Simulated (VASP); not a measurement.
Level of theory: PBEsol GGA, VASP's PBE PAW potentials (set 64) (plane waves; VASP).

VASP ran on this input.

### POSCAR
```
MgSe
1.0
  4.2174349280   0.0000000000   0.0000000000
 -2.1087174640   3.6524055259   0.0000000000
  0.0000000000   0.0000000000   6.7965927676
Mg Se
2 2
Cartesian
  2.1087195727   1.2174672912   3.0972897621
 -0.0000021087   2.4349382347   6.4955861459
  2.1087195727   1.2174672912   6.2480252933
 -0.0000021087   2.4349382347   2.8497289095
```

INCAR:
```
ALGO = Normal
DIPOL = 0.123 0.137 0.151
EDIFF = 1E-7
ENCUT = 400
GGA = PS
ISIF = 2
ISMEAR = 0
LASPH = .TRUE.
LCALCPOL = .TRUE.
LCHARG = .FALSE.
LMAXMIX = 4
LREAL = .FALSE.
LWAVE = .FALSE.
NELM = 100
PREC = Accurate
SIGMA = 0.01
SYSTEM = MgSe
```

KPOINTS:
```
Regular mesh
0
gamma
7 7 4
0 0 0
```

POTCAR, in this order: Mg Se (PBE.64 set). Program: vasp_std.

Output of the run:

OSZICAR:
```
       N       E                     dE             d eps       ncg     rms          rms(c)
DAV:   1     0.563774965121E+02    0.56377E+02   -0.49611E+03   576   0.847E+02
DAV:   2    -0.111890863352E+02   -0.67567E+02   -0.63045E+02   816   0.141E+02
DAV:   3    -0.161660149382E+02   -0.49769E+01   -0.49590E+01   744   0.447E+01
DAV:   4    -0.162216090261E+02   -0.55594E-01   -0.55573E-01   668   0.575E+00
DAV:   5    -0.162222744049E+02   -0.66538E-03   -0.66513E-03   748   0.633E-01    0.432E+00
DAV:   6    -0.155136675570E+02    0.70861E+00   -0.12149E+00   600   0.541E+00    0.266E+00
DAV:   7    -0.154168798560E+02    0.96788E-01   -0.41612E-01   680   0.323E+00    0.133E+00
DAV:   8    -0.154195797489E+02   -0.26999E-02   -0.12506E-02   620   0.808E-01    0.233E-01
DAV:   9    -0.154195267126E+02    0.53036E-04   -0.19244E-04   756   0.103E-01    0.148E-01
DAV:  10    -0.154197753003E+02   -0.24859E-03   -0.67510E-04   628   0.154E-01    0.514E-02
DAV:  11    -0.154197575603E+02    0.17740E-04   -0.68038E-05   704   0.434E-02    0.837E-03
DAV:  12    -0.154197595928E+02   -0.20325E-05   -0.33830E-06   652   0.119E-02    0.163E-03
DAV:  13    -0.154197603920E+02   -0.79924E-06   -0.11150E-06   656   0.647E-03    0.746E-04
DAV:  14    -0.154197604222E+02   -0.30175E-07   -0.39412E-08   488   0.129E-03
   1 F= -.15419760E+02 E0= -.15419760E+02  d E =-.385378E-24
```

File OUTCAR:
```
------------------------ aborting loop because EDIFF is reached ----------------------------------------
  FORCE on cell =-STRESS in cart. coord.  units (eV):
  Direction    XX          YY          ZZ          XY          YZ          ZX
  --------------------------------------------------------------------------------------
  Total        3.5488489      3.5488484     -2.8357103      0.0000000      0.0000000      0.0000000
  in kB       54.3099570     54.3099493    -43.3964106      0.0000000      0.0000000      0.0000000
  external PRESSURE =      21.7411653 kB  Pullay stress =       0.0000000 kB
  volume of cell :      104.69
      direct lattice vectors                 reciprocal lattice vectors
     4.217434928  0.000000000  0.000000000     0.237110949  0.136896080  0.000000000
    -2.108717464  3.652405526  0.000000000     0.000000000  0.273792161  0.000000000
     0.000000000  0.000000000  6.796592768     0.000000000  0.000000000  0.147132546
 POSITION                                       TOTAL-FORCE (eV/Angst)
 -----------------------------------------------------------------------------------
      2.10872      1.21747      3.09729         0.000000     -0.000000      0.486462
     -0.00000      2.43494      6.49559         0.000000      0.000000      0.486462
      2.10872      1.21747      6.24803         0.000000     -0.000000     -0.486462
     -0.00000      2.43494      2.84973        -0.000000      0.000000     -0.486462
 -----------------------------------------------------------------------------------
    total drift:                               -0.000703      0.000406      0.000150
  FREE ENERGIE OF THE ION-ELECTRON SYSTEM (eV)
  ---------------------------------------------------
  free  energy   TOTEN  =       -15.4197604222 eV

  energy  without entropy=      -15.4197604222  energy(sigma->0) =      -15.41976042

            Ionic dipole moment: p[ion]=(    -3.67760    -8.00607     2.97897 ) |e| Angst

 Total electronic dipole moment: p[elc]=(    -0.00001    -0.00000    -4.80983 ) |e| Angst
```
(Selected blocks of OUTCAR.)

The structure comes from a computed database's MgSe entry (P6_3mc); how it stands against other phases isn't given here. It was relaxed first.
